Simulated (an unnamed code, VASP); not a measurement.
## Cross-check of TiS2 between VASP and the unnamed code

One calculation is typed for both programs; each brings its own data sets. How far apart do they land? The cell is taken from a series of runs on this material, whose earlier steps may have relaxed, scaled, displaced or heated it; both programs get it as it stands.

Calculated with the unnamed code; plane waves, with VASP 6.6.1 beside it; LDA.

## 1. The structure

The cell holds 3 atoms: 1 Ti and 2 S. Cell: a = 3.453 Å, b = 3.354 Å, c = 29.504 Å, α = 90.0°, β = 90.0°, γ = 121.0°. Vacuum lies along c.

## 2. The unnamed code: zone-centre phonons, LDA, pair 1

The unnamed code runs on its PAW soft_1 files.

Second derivatives magnify differences that forces hide, and they need a tight electronic threshold.

input.yaml reads:

```yaml
crystal:
  lattice:
    - [3.4529036584, 0.0, 0.0]
    - [-1.7264518292, 2.8752906586, 0.0]
    - [0.0, 0.0, 29.504]
  atoms:
    - { symbol: Ti, position: [0.0, 0.0, 0.3389370933] }
    - { symbol: S, position: [0.3360414392, 0.6720828784, 0.3859316793] }
    - { symbol: S, position: [0.6639585608, 0.3279171216, 0.2919425073] }
  periodic: [true, true, false]
kpoints:
  mp_grid: { grid: [15, 15, 1] }
hamiltonian:
  xc: lda
  pseudopotentials: { kind: paw, paw: { folder: soft_1 }, xc_functional: pbe }
scf:
  occupations: { method: methfessel_paxton, width: 0.2 }
output:
  eigenvalues: true
phonons:
  method: dfpt
```

On the command line:

```sh
$ dft run input.yaml --threads 4 --pin off --max-ram 16384MiB --backend cpu --events-out ev --progress --plain --runs-dir out
```

Numbers of over 12 decimals in the logs are rounded to 6 here.

The program printed:

```text
Warning: crystal.symmetry: narrowed to the stabiliser of the run's FFT grids — unitary ops 4 → 2. A phonons.method: dfpt run fills in the rows of the dynamical matrix that it does not solve by its symmetry operations, which is exact only for operations that map its FFT grids onto themselves: filled in by any other, the frequencies could depend on the order in which like atoms are typed, or, by more than the grids' own error, on where the crystal sits among the grids' points. Excluded: 2 operations. The run can therefore solve more perturbations, solve them on more k-points, or both, and cost more. [rest of the remark cut]
Engine: dft, aarch64-unknown-linux-gnu
Pseudopotentials: kind: paw
Pseudopotential: Ti, paw, valence charge 12, recommended cutoff 420 eV (normal), soft_1/Ti.paw
Pseudopotential: S, paw, valence charge 6, recommended cutoff 420 eV (normal), soft_1/S.paw
Functional definition: SPW92
  exchange = slater_x
  correlation = pw_c
Crystal: 3 atoms, lattice volume = 292.919 Å³
Basis set: ecut = 420 eV, 5775 PW (Γ), exchange–correlation on 48×48×400 points (8 copies of the dense FFT grid, shifted against one another)
Bands: 16, of which v1, the nominal top of the filled ones, is band 12 counted from 1 (11 counted from 0)
Symmetry: 4 space group operations
k-points: 64 of 225 (irreducible under 2 space group operations, time reversal used)
Non-local potential: Ti, projectors of the file, l = 0: 3, l = 1: 2, l = 2: 3, l = 3: 1
Non-local potential: S, projectors of the file, l = 0: 2, l = 1: 2, l = 2: 1
PAW form: soft (Blöchl's): semilocal exchange-correlation on the pseudo side does not see the compensation charge
PAW frozen core: Ti, regenerated for the run's functional, and the local potential with it (the file was generated under x = pbe(κ = 0.804, μ = 0.219515), c = pbe(β = 0.066725))
PAW frozen core: S, regenerated for the run's functional, and the local potential with it (the file was generated under x = pbe(κ = 0.804, μ = 0.219515), c = pbe(β = 0.066725))
PAW one-centre angular grid: Ti, 590 points (default); XC on 64 Gauss nodes
PAW one-centre angular grid: S, 110 points (default); XC on 64 Gauss nodes
Initial density: superposition of atomic densities (neutral atoms: chi_scale 0, normalization atom)
Initial wavefunctions: pseudopotential atomic-orbital guess
Functional: x = slater, c = lda
SCF iter   1: F=—  HF=-4194.236926 eV  |F-HF|=—  |Δ(HF+E_count)|=         —  Δρ=3.04e-2  dr2=3.43e0  ethr=3.10e-3  ⟨swp⟩=15.3  Hψ=10300  notcnv=0
preconditioner: auto → none  [insulator: Δε(μ)=0.767 eV  Ē_g=7.806 eV  σ=0.200 eV  W_gap=1.03  n_scr=16 (ndim 8)  ℏωp=8.7 eV  f_vac=0.764  D(μ)=-0.01/eV (n_scr^D=0)  ε∞_Penn≈2.2]
SCF iter   2: F=—  HF=-4194.334191 eV  |F-HF|=—  |Δ(HF+E_count)|=   9.73e-2  S|Δr|=    0.00e0  Δρ=4.76e-2  dr2=1.18e1  ethr=3.10e-3  ⟨swp⟩=5.1  Hψ=3584  notcnv=0  recentre
preconditioner: auto → LDOS  [metal: Δε(μ)=0.007 eV  Ē_g=6.120 eV  σ=0.200 eV  W_gap=0.03  n_scr=16 (ndim 8)  ℏωp=8.7 eV  f_vac=0.771  D(μ)=2.72/eV (n_scr^D=12)  β→1.0]
SCF iter   3: F=—  HF=-4193.479051 eV  |F-HF|=—  |Δ(HF+E_count)|=   8.55e-1  S|Δr|=    0.00e0  Δρ=1.53e-2  dr2=8.52e-1  ethr=3.10e-3  ⟨swp⟩=4.6  Hψ=3118  notcnv=0
SCF iter   4: F=—  HF=-4193.274724 eV  |F-HF|=—  |Δ(HF+E_count)|=   2.04e-1  S|Δr|=    0.00e0  Δρ=2.35e-3  dr2=1.64e-2  ethr=3.10e-3  ⟨swp⟩=3.1  Hψ=2171  notcnv=0
SCF iter   5: F=—  HF=-4193.275069 eV  |F-HF|=—  |Δ(HF+E_count)|=   3.45e-4  S|Δr|=    0.00e0  Δρ=8.33e-4  dr2=1.52e-3  ethr=6.85e-5  ⟨swp⟩=3.0  Hψ=2174  notcnv=0
SCF iter   6: F=—  HF=-4193.274785 eV  |F-HF|=—  |Δ(HF+E_count)|=   2.84e-4  S|Δr|=    0.00e0  Δρ=2.24e-4  dr2=9.55e-5  ethr=6.33e-6  ⟨swp⟩=3.5  Hψ=2417  notcnv=0
SCF iter   7: F=—  HF=-4193.274795 eV  |F-HF|=—  |Δ(HF+E_count)|=   9.51e-6  S|Δr|=    0.00e0  Δρ=1.50e-5  dr2=2.35e-6  ethr=3.98e-7  ⟨swp⟩=2.5  Hψ=2086  notcnv=0
SCF iter   8: F=—  HF=-4193.274702 eV  |F-HF|=—  |Δ(HF+E_count)|=   9.33e-5  S|Δr|=    0.00e0  Δρ=7.35e-6  dr2=1.47e-7  ethr=9.78e-9  ⟨swp⟩=3.3  Hψ=2216  notcnv=0
SCF iter   9: F=—  HF=-4193.274702 eV  |F-HF|=—  |Δ(HF+E_count)|=   1.68e-8  S|Δr|=    0.00e0  Δρ=8.04e-7  dr2=1.24e-9  ethr=6.12e-10  ⟨swp⟩=3.4  Hψ=2129  notcnv=0
SCF iter  10: F=—  HF=-4193.274702 eV  |F-HF|=—  |Δ(HF+E_count)|=  9.25e-10  S|Δr|=    0.00e0  Δρ=2.66e-7  dr2=1.80e-10  ethr=5.17e-12  ⟨swp⟩=3.9  Hψ=2629  notcnv=0
SCF iter  11: F=—  HF=-4193.274702 eV  |F-HF|=—  |Δ(HF+E_count)|=   1.14e-9  S|Δr|=    0.00e0  Δρ=6.27e-8  dr2=1.30e-11  ethr=1.00e-12  ⟨swp⟩=3.2  Hψ=2098  notcnv=0
SCF iter  12: F=-4193.274702 eV  HF=-4193.274702 eV  |F-HF|=3.37e-11  |Δ(HF+E_count)|=  6.44e-10  S|Δr|=    0.00e0  Δρ=8.07e-9  dr2=2.14e-13  ethr=1.00e-12  ⟨swp⟩=12.9  Hψ=7890  notcnv=0
SCF 1 converged in 12 iterations: F = -4193.274702 eV  dr2 = 2.14e-13
  greatest PAW one-centre occupation: 0.998 electrons in one spin orbital (limit 2), on the Ti atom at site 0 (counted from 0), in its partial waves of l = 0
DFPT response loops at Γ: preconditioner auto → none (partly filled bands, converged f_vac=0.773); β = 0.50; Broyden in place of MSR1
SCF converged after 12 iterations
Stability not checked: this state was not tested for a lower state beside it, because cold or Methfessel-Paxton smearing, or corrected tetrahedra, fill the levels in a way that the test cannot read (fill_not_monotonic; see scf.lower_state_search)
Free energy (F): -4193.274702 eV
Harris-Foulkes:  -4193.274702 eV  (|F-HF|=3.37e-11)
Internal energy: -4193.277940 eV  (E = F + TS)
E sigma→0 (E₀):  -4193.275511 eV
Entropy (-TS):   0.003238 eV (1.079 meV/atom)
Fermi energy:    -5.955608 eV
--- Per-component energies (eV) ---
  E_band       = -542.262932
  E_kinetic    = 491.580854
  E_local      = -33316.901633  (includes V_loc(G=0)·N_el)
  E_nonlocal   = 134.686050
  E_hartree    = 16326.379210
  E_xc         = -291.756237
  E_vxc        = -311.191013  (∫ρ·V_xc dr)
  E_paw        = -2146.378549  (= ΣΔE_a)
  E_vpaw       = -193.195558  (= ΣTr[D̂ρ^β])
  E_aug_tail   = -0.000076  (compensation charges beyond the density's cutoff)
  E_ewald      = 14608.480095
  E_core_change = 0.632346  (= ΣΔE_core)
  E_smearing   = 0.003238  (= −TS)
  E_closure    = -0.000000  (closes the sum)
  Σ components = -4193.274702   (vs F -4193.274702, Δ=0.00e0)
--- Band table (eV; the first three rows and the last of 64) ---
  k-point 0: bands = [... 8 lower, -8.7497, -7.3553, -6.0102, -5.7680, -5.6647, -5.4788, -4.8379, -2.1527]
  k-point 1: bands = [... 8 lower, -8.9476, -7.1834, -6.3757, -6.3123, -5.3114, -5.3083, -4.7317, -2.2967]
  k-point 2: bands = [... 8 lower, -8.8983, -7.2045, -6.8992, -6.8325, -5.3134, -4.9001, -4.5222, -2.7049]
  k-point 63: bands = [... 8 lower, -9.0531, -8.8845, -8.5169, -7.5577, -5.0121, -4.4668, -4.3483, -2.9800]
--- Phonons (Γ-DFPT): 9 representative perturbations + reference, on 64 of 225 k-points (Σ response iterations 46) ---
  ASR residual: 6.682e-5 → 0.000e0 eV/Å²; symmetrization residual: 2.031e-5 eV/Å²
  The last average, over the group as it would stand without the narrowing to the FFT grids, took up to 4.658e-6 eV/Å² of the zone centre's force constants
  ASR residual per site (eV/Å²): 6.68e-5 2.60e-5 3.18e-5
  Γ frequencies (cm⁻¹): 0.00 0.00 0.00 154.91 157.80 242.60 248.32 327.18 372.49
  non-analytic LO–TO correction: not included (Born effective charges unavailable; polar crystals: no LO–TO splitting at Γ)
```

Wall time 100 s (4 threads of Arm Neoverse V1, shared host); peak memory 1.3 GiB.

In the SCF lines HF is the Harris–Foulkes energy and dr2 the Hartree energy of the density residual, in eV; the loop may stop once dr2 is under the threshold and the program's other checks hold. Hψ counts applications of the Hamiltonian.

(Continued in part 2 of 3.)

[Lines on the potential files, build, host, timing and source positions are cut from VASP's logs without a mark.]

[Logs are printed without paths, hosts, clocks, repeated set-up lines and the standing remarks that a program may print on its own settings, such as how far it seeks lower states.]

[Hosts, paths, dates, database ids (printed as entryN), source tags and the programs' standing remarks are cut or masked in the printed files.]

[VASP runs that did not converge can be left out without a line of their own.]
